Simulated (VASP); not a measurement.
# Mg3ZnSeS3 (P3m1) in VASP: notebook, part 2 of 2

VASP 6.6.1.

### Step 4. Relaxation of cell and atoms, LDA

This run uses another cell than the first one, of 22.15 Å³/atom, 1.017 times its volume.

File INCAR:

```
PREC = Accurate ; ENCUT = 600
EDIFF = 1E-7 ; ISMEAR = 0
SIGMA = 0.1 ; LREAL = False
LASPH = True ; NELM = 60
ALGO = Normal ; ISIF = 3
LWAVE = False ; LCHARG = False
GGA = CA ; IBRION = 2
NSW = 100 ; EDIFFG = -0.05
```

File KPOINTS:

```
regular mesh
0
Gamma
  6 6 2
```

File POSCAR:

```
Mg3ZnSeS3
1.0
    3.9775000000      0.0000000000      0.0000000000
   -1.9887500000      3.4446200000      0.0000000000
    0.0000000000      0.0000000000     12.9350000000
Mg S Se Zn
3 3 1 1
Direct
    0.6666670000      0.3333330000      0.2500000000
    0.3333330000      0.6666670000      0.5000000000
    0.6666670000      0.3333330000      0.7500000000
    0.6666670000      0.3333330000      0.4375000000
    0.3333330000      0.6666670000      0.6875000000
    0.6666670000      0.3333330000      0.9375000000
    0.3333330000      0.6666670000      0.1875000000
    0.3333330000      0.6666670000      0.0000000000
```

Potentials or basis: VASP PAW LDA potentials, release 64 (Mg, S, Se, Zn).

Run with:

```bash
> cat potpaw_LDA.64/Mg/POTCAR potpaw_LDA.64/S/POTCAR potpaw_LDA.64/Se/POTCAR potpaw_LDA.64/Zn/POTCAR > POTCAR
> mpirun -np 1 vasp_std > vasp.out
```

OUTCAR:

```text
PREC = Accurate
   ENCUT = 600
   EDIFF = 1E-7
   ISMEAR = 0
   LREAL = False
   LASPH = True
   NELM = 60
   ISIF = 3
   GGA = CA
   IBRION = 2
   NSW = 100
   EDIFFG = -0.05

 ion  position               nearest neighbor table
   1  0.667  0.333  0.250-   4 2.43   7 2.43   7 2.43   7 2.43
   2  0.333  0.667  0.500-   5 2.43   4 2.43   4 2.43   4 2.43
   3  0.667  0.333  0.750-   6 2.43   5 2.43   5 2.43   5 2.43
   4  0.667  0.333  0.438-   1 2.43   2 2.43   2 2.43   2 2.43
   5  0.333  0.667  0.688-   2 2.43   3 2.43   3 2.43   3 2.43
   6  0.667  0.333  0.938-   3 2.43   8 2.43   8 2.43   8 2.43
   7  0.333  0.667  0.188-   8 2.43   1 2.43   1 2.43   1 2.43
   8  0.333  0.667  0.000-   7 2.43   6 2.43   6 2.43   6 2.43

  LATTYP: Found a hexagonal cell.
[... 194 lines left out ...]
  -------------------------------------------------------------------------------------
  Total       -0.9676214     -0.9676237     -1.3004904     -0.0000000      0.0000000      0.0000000
  in kB       -8.7477854     -8.7478055    -11.7570884     -0.0000000      0.0000000      0.0000000
  external PRESSURE =      -9.7508931 kB  Pullay stress =       0.0000000 kB
[... 323 lines left out ...]
--------------------------------------- Ionic step        9  -------------------------------------------

 number of electron      42.0000005 magnetization

 Free energy of the ion-electron system (eV)
  ---------------------------------------------------
  ext. energy  EPLUGINS =         0.00000000
  ---------------------------------------------------
  free energy    TOTEN  =       -35.33320014 eV

  energy without entropy =      -35.33320014  energy(sigma->0) =      -35.33320014

 E-fermi :   2.2985     XC(G=0):  -9.1737

 val. band max:        1.8200780082   @ k =   0.0000   0.0000   0.0000
 cond. band min:       3.9055174647   @ k =   0.0000   0.0000   0.0000
 fundamental gap:      2.0854394565
 Fermi energy:         2.2984581178

 k-point     1 :       0.0000    0.0000    0.0000
  band No.  band energies     occupation
      1     -10.6966      2.00000
      2     -10.2437      2.00000
      3     -10.1213      2.00000
      4      -9.7411      2.00000
      5      -4.5237      2.00000
      6      -4.5237      2.00000
[... 430 lines left out ...]
  FREE ENERGIE OF THE ION-ELECTRON SYSTEM (eV)
  ---------------------------------------------------
  free  energy   TOTEN  =       -35.3332001356 eV

  energy  without entropy=      -35.3332001356  energy(sigma->0) =      -35.33320014

 reached required accuracy - stopping structural energy minimisation
```

OSZICAR:

```text
N       E                     dE             d eps       ncg     rms          rms(c)
DAV:   1     0.268203291927E+03    0.26820E+03   -0.18836E+04   728   0.162E+03
DAV:   2    -0.513082738300E+01   -0.27333E+03   -0.26573E+03   852   0.306E+02
DAV:   3    -0.363046361051E+02   -0.31174E+02   -0.30711E+02   824   0.105E+02
[... 101 lines left out ...]
DAV:   5    -0.353332059059E+02    0.15695E-04   -0.91395E-05   936   0.622E-02    0.311E-02
DAV:   6    -0.353332041821E+02    0.17238E-05   -0.20736E-05   928   0.269E-02    0.191E-02
DAV:   7    -0.353332002286E+02    0.39535E-05   -0.94822E-06  1128   0.225E-02    0.542E-03
DAV:   8    -0.353332001671E+02    0.61522E-07   -0.52461E-06   944   0.126E-02    0.324E-03
DAV:   9    -0.353332001356E+02    0.31459E-07   -0.64011E-07   870   0.445E-03
   9 F= -.35333200E+02 E0= -.35333200E+02  d E =-.405813E-02
```

Run time: 11 min. Hardware: 1 thread of AMD EPYC 7R43 (Zen 3), shared host; peak memory 0.29 GiB.

Results:

```yaml
Free_energy: -35.3332 eV
Relaxed_volume: 21.71 Å³/atom
Relaxed_cell: a = 3.948 Å, b = 3.948 Å, c = 12.868 Å, α = 90.00°, β = 90.00°, γ = 120.00°
Space_group_after_relaxing_to_0.05_Å: P3m1 (No. 156)
Energy_gained_by_relaxing: 13.1 meV/atom
Ionic_steps: 9
Pressure_after_relaxing: 0.0 GPa
Largest_force_after_relaxing: 0.045 eV/Å
Band_gap_on_the_k_mesh: 2.09 eV, direct
```

Forces on the atoms (eV/Å):
```
Mg   0.000  0.000 -0.043
Mg   0.000  0.000  0.045
Mg   0.000  0.000 -0.035
S    0.000  0.000  0.017
S    0.000  0.000 -0.023
S    0.000  0.000  0.032
Se   0.000  0.000 -0.005
Zn   0.000  0.000  0.012
```

Step by step:
| step | energy change (eV) | largest force (eV/Å) | pressure (GPa) | volume (Å³) |
| --- | --- | --- | --- | --- |
| 1 | 0.0000 | 0.7116 | -0.98 | 177.22 |
| 2 | -0.0614 | 0.4152 | 0.16 | 173.79 |
| 3 | -0.0696 | 0.3953 | 0.82 | 171.97 |
| 4 | -0.0911 | 0.2006 | 0.08 | 173.70 |
| 5 | -0.0929 | 0.2231 | -0.19 | 174.36 |
| 6 | -0.0993 | 0.1189 | -0.07 | 173.97 |
| 7 | -0.1009 | 0.1428 | 0.04 | 173.65 |
| 8 | -0.1034 | 0.0789 | 0.02 | 173.66 |
| 9 | -0.1049 | 0.0450 | 0.01 | 173.67 |

Final structure:
```yaml
crystal:
  lattice:
    - [3.94763, 0.00000, 0.00000]
    - [-1.97382, 3.41875, 0.00000]
    - [0.00000, 0.00000, 12.86843]
  atoms:
    - { symbol: Mg, position: [0.66667, 0.33333, 0.25370] }
    - { symbol: Mg, position: [0.33333, 0.66667, 0.50239] }
    - { symbol: Mg, position: [0.66667, 0.33333, 0.75223] }
    - { symbol: S, position: [0.66667, 0.33333, 0.44119] }
    - { symbol: S, position: [0.33333, 0.66667, 0.69053] }
    - { symbol: S, position: [0.66667, 0.33333, 0.94025] }
    - { symbol: Se, position: [0.33333, 0.66667, 0.17874] }
    - { symbol: Zn, position: [0.33333, 0.66667, 0.99099] }
```

Caveat: the relaxation stopped at a loose force limit of 0.05 eV/Å, so its end isn't a converged minimum.

### Step 5. Summary

| task | cell | cutoff (eV) | gap on the mesh (eV) | pressure (GPa) | largest force (eV/Å) |
| --- | --- | --- | --- | --- | --- |
| single point | P3m1, 21.79 Å³/atom | 520 | 2.08 | -0.2 | 0.05 |
| single point | P3m1, 22.15 Å³/atom | 520 | 2.39 | -1.0 | 0.71 |
| relaxation of cell and atoms | relaxed | 600 | 2.09 | 0.0 | 0.04 |

Alike in all rows: level LDA; potentials or basis VASP PAW LDA potentials, release 64 (Mg, S, Se, Zn); no spin polarisation; k mesh 6 × 6 × 2; smearing gaussian 0.1 eV.

Caveats: the relaxation stopped at a loose force limit of 0.05 eV/Å, so its end isn't a converged minimum (some runs).

Absolute energies hang on the potentials; compare differences alone.
